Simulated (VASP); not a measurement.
Method: LDA (Ceperley-Alder, Perdew-Zunger), VASP's LDA PAW potentials (set 64) (plane waves; VASP).

Input for VASP

**KPOINTS**
```
kpoints
0
Gamma
  5 5 3
```

**POSCAR**
```
BaBrF
1
    4.4274438735     0.0000000000    -0.0000000000
   -0.0000000000     4.4274438735    -0.0000000000
    0.0000000000     0.0000000000     7.2861510842
Ba Br F
2 2 2
Direct
  0.0000000000   0.5000000000   0.8060984134
  0.5000000000   0.0000000000   0.1939015866
  0.5000000000   0.0000000000   0.6492852568
  0.0000000000   0.5000000000   0.3507147432
  0.5000000000   0.5000000000   0.0000000000
  0.0000000000   0.0000000000   0.0000000000
```

INCAR:
```
SYSTEM = BaBrF
PREC = Accurate; ENCUT = 520; LREAL = F
LASPH = T
EDIFF = 1E-6; NELM = 100; ALGO = Normal
LMAXMIX = 4
ISMEAR = 0; SIGMA = 0.05
IBRION = 2; NSW = 60; ISIF = 3
EDIFFG = -0.02
LWAVE = F; LCHARG = F
```

POTCAR, in this order: Ba_sv Br F (LDA.64 set). Program: vasp_std.

Output

### OSZICAR
```
       N       E                     dE             d eps       ncg     rms          rms(c)
DAV:   1     0.358278305597E+03    0.35828E+03   -0.22697E+04   672   0.154E+03
DAV:   2    -0.125707229874E+02   -0.37085E+03   -0.36398E+03   984   0.307E+02
DAV:   3    -0.338555924793E+02   -0.21285E+02   -0.21231E+02   752   0.834E+01
DAV:   4    -0.343951212880E+02   -0.53953E+00   -0.53901E+00  1048   0.111E+01
DAV:   5    -0.343987268249E+02   -0.36055E-02   -0.36045E-02   768   0.106E+00    0.983E+00
DAV:   6    -0.324380945348E+02    0.19606E+01   -0.95115E+00   760   0.205E+01    0.530E+00
DAV:   7    -0.324057362382E+02    0.32358E-01   -0.95564E-01   896   0.544E+00    0.296E+00
DAV:   8    -0.323558514180E+02    0.49885E-01   -0.21674E-01   748   0.290E+00    0.701E-01
DAV:   9    -0.323448428415E+02    0.11009E-01   -0.60257E-02   768   0.155E+00    0.154E-01
DAV:  10    -0.323454018293E+02   -0.55899E-03   -0.66890E-03   780   0.452E-01    0.996E-02
DAV:  11    -0.323454544085E+02   -0.52579E-04   -0.58422E-04   816   0.130E-01    0.613E-02
DAV:  12    -0.323454201415E+02    0.34267E-04   -0.46676E-04   748   0.134E-01    0.188E-02
DAV:  13    -0.323454160033E+02    0.41382E-05   -0.58848E-05   764   0.480E-02    0.303E-03
DAV:  14    -0.323454162764E+02   -0.27308E-06   -0.27221E-06   636   0.876E-03
   1 F= -.32345416E+02 E0= -.32345416E+02  d E =-.323454E+02
       N       E                     dE             d eps       ncg     rms          rms(c)
DAV:   1    -0.323468019977E+02   -0.13860E-02   -0.45077E-02   696   0.128E+00    0.254E-01
DAV:   2    -0.323457733702E+02    0.10286E-02   -0.54370E-03   756   0.467E-01    0.565E-02
DAV:   3    -0.323456590044E+02    0.11437E-03   -0.28368E-04   772   0.113E-01    0.291E-02
DAV:   4    -0.323456329027E+02    0.26102E-04   -0.16277E-04   856   0.709E-02    0.146E-02
DAV:   5    -0.323456325999E+02    0.30275E-06   -0.12569E-05   768   0.216E-02    0.784E-03
DAV:   6    -0.323456333420E+02   -0.74209E-06   -0.30853E-06   584   0.888E-03
   2 F= -.32345633E+02 E0= -.32345633E+02  d E =-.217066E-03
       N       E                     dE             d eps       ncg     rms          rms(c)
DAV:   1    -0.323457053652E+02   -0.72765E-04   -0.25729E-03   696   0.306E-01    0.608E-02
DAV:   2    -0.323456465251E+02    0.58840E-04   -0.30789E-04   756   0.111E-01    0.133E-02
DAV:   3    -0.323456401658E+02    0.63592E-05   -0.16101E-05   764   0.267E-02    0.693E-03
DAV:   4    -0.323456387674E+02    0.13984E-05   -0.90229E-06   840   0.167E-02    0.353E-03
DAV:   5    -0.323456387472E+02    0.20199E-07   -0.67558E-07   392   0.538E-03
   3 F= -.32345639E+02 E0= -.32345639E+02  d E =-.222471E-03
```

**OUTCAR**
```
------------------------ aborting loop because EDIFF is reached ----------------------------------------
  FORCE on cell =-STRESS in cart. coord.  units (eV):
  Direction    XX          YY          ZZ          XY          YZ          ZX
  --------------------------------------------------------------------------------------
  Total        0.0730783      0.0730783      0.0185694      0.0000000     -0.0000000      0.0000000
  in kB        0.8216677      0.8216677      0.2087881      0.0000000     -0.0000000      0.0000000
  external PRESSURE =       0.6173745 kB  Pullay stress =       0.0000000 kB
  volume of cell :      142.50
      direct lattice vectors                 reciprocal lattice vectors
     4.424733132  0.000000000  0.000000000     0.226002331  0.000000000  0.000000000
     0.000000000  4.424733132  0.000000000     0.000000000  0.226002331 -0.000000000
     0.000000000  0.000000000  7.278273251     0.000000000 -0.000000000  0.137395226
 POSITION                                       TOTAL-FORCE (eV/Angst)
 -----------------------------------------------------------------------------------
      0.00000      2.21237      5.86981         0.000000      0.000000      0.015250
      2.21237      0.00000      1.40846        -0.000000     -0.000000     -0.015250
      2.21237      0.00000      4.72499         0.000000     -0.000000     -0.008674
      0.00000      2.21237      2.55328         0.000000      0.000000      0.008674
      2.21237      2.21237      0.00000         0.000000      0.000000     -0.000000
      0.00000      0.00000      7.27827         0.000000     -0.000000     -0.000000
 -----------------------------------------------------------------------------------
    total drift:                                0.000000      0.000000      0.000000
  FREE ENERGIE OF THE ION-ELECTRON SYSTEM (eV)
  ---------------------------------------------------
  free  energy   TOTEN  =       -32.3456387472 eV

  energy  without entropy=      -32.3456387472  energy(sigma->0) =      -32.34563875

 reached required accuracy - stopping structural energy minimisation
```
(Selected blocks of OUTCAR.)

CONTCAR:
```
BaBrF
   1.00000000000000
     4.4247331315383347    0.0000000000000000    0.0000000000000000
     0.0000000000000000    4.4247331315383347    0.0000000000000000
     0.0000000000000000    0.0000000000000000    7.2782732506437098
  Ba              Br              F
     2     2     2
Direct
     0.0000000000000000    0.5000000000000000    0.8064840272005926
     0.5000000000000000    0.0000000000000000    0.1935159727994074
     0.5000000000000000    0.0000000000000000    0.6491910803041379
     0.0000000000000000    0.5000000000000000    0.3508089196958621
     0.5000000000000000    0.5000000000000000    0.0000000000000000
     0.0000000000000000    0.0000000000000000    1.0000000000000000
```

The structure comes from a computed database's BaBrF entry (P4/nmm); how it stands against other phases isn't given here. This run relaxes it. Symmetry was kept, so distortions that lower it aren't found. The start is the result of an earlier pass.
